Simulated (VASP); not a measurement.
Input for VASP

**INCAR**
```
# general
SYSTEM  = ZnAl2O4
PREC    = Accurate
ENCUT   = 520   # plane-wave cut-off (eV)
LREAL   = Auto   # projection in real space or not
LASPH   = .TRUE.

# electronic loop
EDIFF   = 1E-7
NELM    = 100   # most electronic steps
ALGO    = Normal   # blocked Davidson
LMAXMIX = 4

# smearing
ISMEAR  = -5

# functional
GGA     = PS

# ions
ISIF    = 2   # forces and stress, cell fixed

# output
LWAVE   = .FALSE.
LCHARG  = .TRUE.
LORBIT  = 11   # lm-projected
NEDOS   = 601
```

**KPOINTS**
```
Automatic mesh
0
Gamma
5 5 5
0 0 0
```

File POSCAR:
```
ZnAl2O4
1
    0.0000000000     4.0488894494     4.0488894494
    4.0488894494     0.0000000000     4.0488894494
    4.0488894494     4.0488894494     0.0000000000
Al Zn O
4 2 8
Direct
  0.6250000000   0.1250000000   0.6250000000
  0.1250000000   0.6250000000   0.6250000000
  0.6250000000   0.6250000000   0.1250000000
  0.6250000000   0.6250000000   0.6250000000
  0.0000000000   0.0000000000   0.0000000000
  0.2500000000   0.2500000000   0.2500000000
  0.3890188220   0.8329435339   0.3890188220
  0.4170564661   0.8609811780   0.8609811780
  0.3890188220   0.3890188220   0.8329435339
  0.8609811780   0.4170564661   0.8609811780
  0.3890188220   0.3890188220   0.3890188220
  0.8609811780   0.8609811780   0.8609811780
  0.8329435339   0.3890188220   0.3890188220
  0.8609811780   0.8609811780   0.4170564661
```

POTCAR, in this order: Al Zn O (PBE.64 set). Program: vasp_std.

**Question.** Translate this PBEsol calculation to Quantum ESPRESSO's pw.x.

**Answer.** One equivalent input (not run):
```
&CONTROL
  calculation = 'scf'
  pseudo_dir = './pseudo'
  outdir = './out'
  tprnfor = .true.
  tstress = .true.
/
&SYSTEM
  ibrav = 0
  nat = 14
  ntyp = 3
  ecutwfc = 84
  occupations = 'tetrahedra'
  input_dft = 'pbesol'
/
&ELECTRONS
  conv_thr = 7.3e-09
  electron_maxstep = 100
/
ATOMIC_SPECIES
  Al 26.982 Al.upf
  Zn 65.380 Zn.upf
  O 15.999 O.upf
CELL_PARAMETERS angstrom
     0.0000000    4.0488894    4.0488894
     4.0488894    0.0000000    4.0488894
     4.0488894    4.0488894    0.0000000
ATOMIC_POSITIONS crystal
  Al   0.6250000  0.1250000  0.6250000
  Al   0.1250000  0.6250000  0.6250000
  Al   0.6250000  0.6250000  0.1250000
  Al   0.6250000  0.6250000  0.6250000
  Zn   0.0000000  0.0000000  0.0000000
  Zn   0.2500000  0.2500000  0.2500000
  O    0.3890188  0.8329435  0.3890188
  O    0.4170565  0.8609812  0.8609812
  O    0.3890188  0.3890188  0.8329435
  O    0.8609812  0.4170565  0.8609812
  O    0.3890188  0.3890188  0.3890188
  O    0.8609812  0.8609812  0.8609812
  O    0.8329435  0.3890188  0.3890188
  O    0.8609812  0.8609812  0.4170565
K_POINTS automatic
  5 5 5 0 0 0
```
What does not carry over: the potentials are each code's own (VASP's PAW set, PseudoDojo norm-conserving files in pw.x), so ENCUT and ecutwfc are chosen apart and not converted; conv_thr bounds pw.x's estimated SCF error, while EDIFF bounds the energy change between steps.

The compound is ZnAl2O4 in the spinel structure. It was relaxed first.
